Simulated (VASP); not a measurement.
Calculation: PBE GGA, VASP's PBE PAW potentials (set 64) (plane waves; VASP).

VASP ran on this input.

KPOINTS:
```
Automatic mesh
0
Gamma
1 1 1
0 0 0
```

### INCAR
```
GGA=PE   ! PBE
LVHAR=T
LMAXMIX=4   ! l cut-off of mixed one-centre charges
ISMEAR=0   ! Gaussian
SYSTEM=Mo32Te64
LWAVE=F
SYMPREC=1E-4
LASPH=T   ! aspherical one-centre terms
NELMIN=4
SIGMA=0.05   ! width (eV)
EDIFF=1E-6   ! SCF stop (eV)
LREAL=Auto
LORBIT=11   ! lm-projected
ENCUT=400   ! plane-wave cut-off (eV)
LCHARG=F
PREC=Normal
NELM=100   ! most electronic steps
ALGO=Fast
```

### POSCAR
```
Mo32Te64
1
   14.2168095008     0.0000000000     0.0000000000
   -7.1084047504    12.3121174428     0.0000000000
    0.0000000000     0.0000000000    24.9357765021
Te Mo
64 32
Direct
  0.0833330000   0.1666670000   0.0791146688
  0.1666670000   0.0833330000   0.9208853312
  0.1666670000   0.0833330000   0.7761126591
  0.0833330000   0.1666670000   0.2238873409
  0.0833330000   0.4166670000   0.0791146688
  0.1666670000   0.3333330000   0.9208853312
  0.1666670000   0.3333330000   0.7761126591
  0.0833330000   0.4166670000   0.2238873409
  0.0833330000   0.6666670000   0.0791146688
  0.1666670000   0.5833330000   0.9208853312
  0.1666670000   0.5833330000   0.7761126591
  0.0833330000   0.6666670000   0.2238873409
  0.0833330000   0.9166670000   0.0791146688
  0.1666670000   0.8333330000   0.9208853312
  0.1666670000   0.8333330000   0.7761126591
  0.0833330000   0.9166670000   0.2238873409
  0.3333330000   0.1666670000   0.0791146688
  0.4166670000   0.0833330000   0.9208853312
  0.4166670000   0.0833330000   0.7761126591
  0.3333330000   0.1666670000   0.2238873409
  0.3333330000   0.4166670000   0.0791146688
  0.4166670000   0.3333330000   0.9208853312
  0.4166670000   0.3333330000   0.7761126591
  0.3333330000   0.4166670000   0.2238873409
  0.3333330000   0.6666670000   0.0791146688
  0.4166670000   0.5833330000   0.9208853312
  0.4166670000   0.5833330000   0.7761126591
  0.3333330000   0.6666670000   0.2238873409
  0.3333330000   0.9166670000   0.0791146688
  0.4166670000   0.8333330000   0.9208853312
  0.4166670000   0.8333330000   0.7761126591
  0.3333330000   0.9166670000   0.2238873409
  0.5833330000   0.1666670000   0.0791146688
  0.6666670000   0.0833330000   0.9208853312
  0.6666670000   0.0833330000   0.7761126591
  0.5833330000   0.1666670000   0.2238873409
  0.5833330000   0.4166670000   0.0791146688
  0.6666670000   0.3333330000   0.9208853312
  0.6666670000   0.3333330000   0.7761126591
  0.5833330000   0.4166670000   0.2238873409
  0.5833330000   0.6666670000   0.0791146688
  0.6666670000   0.5833330000   0.9208853312
  0.6666670000   0.5833330000   0.7761126591
  0.5833330000   0.6666670000   0.2238873409
  0.5833330000   0.9166670000   0.0791146688
  0.6666670000   0.8333330000   0.9208853312
  0.6666670000   0.8333330000   0.7761126591
  0.5833330000   0.9166670000   0.2238873409
  0.8333330000   0.1666670000   0.0791146688
  0.9166670000   0.0833330000   0.9208853312
  0.9166670000   0.0833330000   0.7761126591
  0.8333330000   0.1666670000   0.2238873409
  0.8333330000   0.4166670000   0.0791146688
  0.9166670000   0.3333330000   0.9208853312
  0.9166670000   0.3333330000   0.7761126591
  0.8333330000   0.4166670000   0.2238873409
  0.8333330000   0.6666670000   0.0791146688
  0.9166670000   0.5833330000   0.9208853312
  0.9166670000   0.5833330000   0.7761126591
  0.8333330000   0.6666670000   0.2238873409
  0.8333330000   0.9166670000   0.0791146688
  0.9166670000   0.8333330000   0.9208853312
  0.9166670000   0.8333330000   0.7761126591
  0.8333330000   0.9166670000   0.2238873409
  0.0833330000   0.1666670000   0.8484708160
  0.1666670000   0.0833330000   0.1515291840
  0.0833330000   0.4166670000   0.8484708160
  0.1666670000   0.3333330000   0.1515291840
  0.0833330000   0.6666670000   0.8484708160
  0.1666670000   0.5833330000   0.1515291840
  0.0833330000   0.9166670000   0.8484708160
  0.1666670000   0.8333330000   0.1515291840
  0.3333330000   0.1666670000   0.8484708160
  0.4166670000   0.0833330000   0.1515291840
  0.3333330000   0.4166670000   0.8484708160
  0.4166670000   0.3333330000   0.1515291840
  0.3333330000   0.6666670000   0.8484708160
  0.4166670000   0.5833330000   0.1515291840
  0.3333330000   0.9166670000   0.8484708160
  0.4166670000   0.8333330000   0.1515291840
  0.5833330000   0.1666670000   0.8484708160
  0.6666670000   0.0833330000   0.1515291840
  0.5833330000   0.4166670000   0.8484708160
  0.6666670000   0.3333330000   0.1515291840
  0.5833330000   0.6666670000   0.8484708160
  0.6666670000   0.5833330000   0.1515291840
  0.5833330000   0.9166670000   0.8484708160
  0.6666670000   0.8333330000   0.1515291840
  0.8333330000   0.1666670000   0.8484708160
  0.9166670000   0.0833330000   0.1515291840
  0.8333330000   0.4166670000   0.8484708160
  0.9166670000   0.3333330000   0.1515291840
  0.8333330000   0.6666670000   0.8484708160
  0.9166670000   0.5833330000   0.1515291840
  0.8333330000   0.9166670000   0.8484708160
  0.9166670000   0.8333330000   0.1515291840
```

POTCAR, in this order: Te Mo (PBE.64 set). Program: vasp_gam. Read from the step before: WAVECAR.

Output

File OSZICAR:
```
       N       E                     dE             d eps       ncg     rms          rms(c)
DAV:   1    -0.578835936844E+03   -0.57884E+03   -0.43728E-05   896   0.853E-03    0.173E-02
RMM:   2    -0.578835933549E+03    0.32951E-05   -0.71187E-05   767   0.708E-03    0.920E-03
RMM:   3    -0.578835932035E+03    0.15134E-05   -0.60330E-06   673   0.392E-03    0.527E-03
RMM:   4    -0.578835932069E+03   -0.33760E-07   -0.14238E-06   536   0.147E-03
   1 F= -.57883593E+03 E0= -.57883593E+03  d E =-.982010E-14
```

### OUTCAR
```
------------------------ aborting loop because EDIFF is reached ----------------------------------------
  FORCE on cell =-STRESS in cart. coord.  units (eV):
  Direction    XX          YY          ZZ          XY          YZ          ZX
  --------------------------------------------------------------------------------------
  Total       -5.4040332     -5.4040325     -0.8553276      0.0000000     -0.0000000      0.0000000
  in kB       -1.9836763     -1.9836760     -0.3139679      0.0000000     -0.0000000      0.0000000
  external PRESSURE =      -1.4271067 kB  Pullay stress =       0.0000000 kB
  volume of cell :     4364.73
      direct lattice vectors                 reciprocal lattice vectors
    14.216809501  0.000000000  0.000000000     0.070339270  0.040610399  0.000000000
    -7.108404750 12.312117443  0.000000000     0.000000000  0.081220798  0.000000000
     0.000000000  0.000000000 24.935776502     0.000000000  0.000000000  0.040103022
 POSITION                                       TOTAL-FORCE (eV/Angst)
 -----------------------------------------------------------------------------------
     -0.00001      2.05202      1.97279        -0.000000      0.000000     -0.003231
      1.77711      1.02601     22.96299         0.000000     -0.000000      0.003231
      1.77711      1.02601     19.35297        -0.000000      0.000000      0.003435
     -0.00001      2.05202      5.58280         0.000000     -0.000000     -0.003435
     -1.77711      5.13005      1.97279        -0.000000      0.000000     -0.003231
      0.00001      4.10404     22.96299         0.000000     -0.000000      0.003231
      0.00001      4.10404     19.35297        -0.000000      0.000000      0.003435
     -1.77711      5.13005      5.58280         0.000000     -0.000000     -0.003435
     -3.55421      8.20808      1.97279        -0.000000      0.000000     -0.003231
     -1.77709      7.18206     22.96299         0.000000     -0.000000      0.003231
     -1.77709      7.18206     19.35297        -0.000000      0.000000      0.003435
     -3.55421      8.20808      5.58280         0.000000     -0.000000     -0.003435
     -5.33131     11.28611      1.97279        -0.000000      0.000000     -0.003231
     -3.55420     10.26009     22.96299         0.000000     -0.000000      0.003231
     -3.55420     10.26009     19.35297        -0.000000      0.000000      0.003435
     -5.33131     11.28611      5.58280         0.000000     -0.000000     -0.003435
      3.55420      2.05202      1.97279        -0.000000      0.000000     -0.003231
      5.33131      1.02601     22.96299         0.000000     -0.000000      0.003231
      5.33131      1.02601     19.35297        -0.000000      0.000000      0.003435
      3.55420      2.05202      5.58280         0.000000     -0.000000     -0.003435
      1.77709      5.13005      1.97279        -0.000000      0.000000     -0.003231
      3.55421      4.10404     22.96299         0.000000     -0.000000      0.003231
      3.55421      4.10404     19.35297        -0.000000      0.000000      0.003435
      1.77709      5.13005      5.58280         0.000000     -0.000000     -0.003435
     -0.00001      8.20808      1.97279        -0.000000      0.000000     -0.003231
      1.77711      7.18206     22.96299         0.000000     -0.000000      0.003231
      1.77711      7.18206     19.35297        -0.000000      0.000000      0.003435
     -0.00001      8.20808      5.58280         0.000000     -0.000000     -0.003435
     -1.77711     11.28611      1.97279        -0.000000      0.000000     -0.003231
      0.00001     10.26009     22.96299         0.000000     -0.000000      0.003231
      0.00001     10.26009     19.35297        -0.000000      0.000000      0.003435
     -1.77711     11.28611      5.58280         0.000000     -0.000000     -0.003435
      7.10840      2.05202      1.97279        -0.000000      0.000000     -0.003231
      8.88551      1.02601     22.96299         0.000000     -0.000000      0.003231
      8.88551      1.02601     19.35297        -0.000000      0.000000      0.003435
      7.10840      2.05202      5.58280         0.000000     -0.000000     -0.003435
      5.33130      5.13005      1.97279         0.000000      0.000000     -0.003231
      7.10841      4.10404     22.96299         0.000000     -0.000000      0.003231
      7.10841      4.10404     19.35297        -0.000000      0.000000      0.003435
      5.33130      5.13005      5.58280         0.000000     -0.000000     -0.003435
      3.55420      8.20808      1.97279        -0.000000      0.000000     -0.003231
      5.33131      7.18206     22.96299         0.000000     -0.000000      0.003231
      5.33131      7.18206     19.35297        -0.000000      0.000000      0.003435
      3.55420      8.20808      5.58280         0.000000     -0.000000     -0.003435
      1.77709     11.28611      1.97279        -0.000000      0.000000     -0.003231
      3.55421     10.26009     22.96299         0.000000     -0.000000      0.003231
      3.55421     10.26009     19.35297        -0.000000      0.000000      0.003435
      1.77709     11.28611      5.58280         0.000000     -0.000000     -0.003435
     10.66260      2.05202      1.97279        -0.000000      0.000000     -0.003231
     12.43972      1.02601     22.96299         0.000000     -0.000000      0.003231
     12.43972      1.02601     19.35297        -0.000000      0.000000      0.003435
     10.66260      2.05202      5.58280         0.000000     -0.000000     -0.003435
      8.88550      5.13005      1.97279        -0.000000      0.000000     -0.003231
     10.66261      4.10404     22.96299         0.000000     -0.000000      0.003231
     10.66261      4.10404     19.35297        -0.000000      0.000000      0.003435
      8.88550      5.13005      5.58280         0.000000     -0.000000     -0.003435
      7.10840      8.20808      1.97279        -0.000000      0.000000     -0.003231
      8.88551      7.18206     22.96299         0.000000     -0.000000      0.003231
      8.88551      7.18206     19.35297        -0.000000      0.000000      0.003435
      7.10840      8.20808      5.58280         0.000000     -0.000000     -0.003435
      5.33130     11.28611      1.97279        -0.000000      0.000000     -0.003231
      7.10841     10.26009     22.96299         0.000000     -0.000000      0.003231
      7.10841     10.26009     19.35297        -0.000000      0.000000      0.003435
      5.33130     11.28611      5.58280         0.000000     -0.000000     -0.003435
     -0.00001      2.05202     21.15728         0.000000      0.000000      0.000014
      1.77711      1.02601      3.77850        -0.000000      0.000000     -0.000014
     -1.77711      5.13005     21.15728         0.000000     -0.000000      0.000014
      0.00001      4.10404      3.77850        -0.000000     -0.000000     -0.000014
     -3.55421      8.20808     21.15728         0.000000     -0.000000      0.000014
     -1.77709      7.18206      3.77850        -0.000000     -0.000000     -0.000014
     -5.33131     11.28611     21.15728         0.000000     -0.000000      0.000014
     -3.55420     10.26009      3.77850        -0.000000      0.000000     -0.000014
      3.55420      2.05202     21.15728         0.000000     -0.000000      0.000014
      5.33131      1.02601      3.77850         0.000000      0.000000     -0.000014
      1.77709      5.13005     21.15728         0.000000      0.000000      0.000014
      3.55421      4.10404      3.77850        -0.000000      0.000000     -0.000014
     -0.00001      8.20808     21.15728        -0.000000     -0.000000      0.000014
      1.77711      7.18206      3.77850         0.000000      0.000000     -0.000014
     -1.77711     11.28611     21.15728         0.000000     -0.000000      0.000014
      0.00001     10.26009      3.77850        -0.000000      0.000000     -0.000014
      7.10840      2.05202     21.15728         0.000000     -0.000000      0.000014
      8.88551      1.02601      3.77850         0.000000      0.000000     -0.000014
      5.33130      5.13005     21.15728         0.000000      0.000000      0.000014
      7.10841      4.10404      3.77850        -0.000000      0.000000     -0.000014
      3.55420      8.20808     21.15728        -0.000000     -0.000000      0.000014
      5.33131      7.18206      3.77850         0.000000      0.000000     -0.000014
      1.77709     11.28611     21.15728         0.000000     -0.000000      0.000014
      3.55421     10.26009      3.77850        -0.000000      0.000000     -0.000014
     10.66260      2.05202     21.15728         0.000000     -0.000000      0.000014
     12.43972      1.02601      3.77850        -0.000000      0.000000     -0.000014
      8.88550      5.13005     21.15728         0.000000      0.000000      0.000014
     10.66261      4.10404      3.77850        -0.000000      0.000000     -0.000014
      7.10840      8.20808     21.15728         0.000000     -0.000000      0.000014
      8.88551      7.18206      3.77850         0.000000      0.000000     -0.000014
      5.33130     11.28611     21.15728         0.000000     -0.000000      0.000014
      7.10841     10.26009      3.77850        -0.000000      0.000000     -0.000014
...
```
(Selected blocks of OUTCAR.)

The supercell is sampled at Γ alone, which is coarse: total energies, pressure and levels can be off, energies of defects by several tenths of an eV.

The cell is a supercell, built from a database entry that may be metastable or hypothetical.
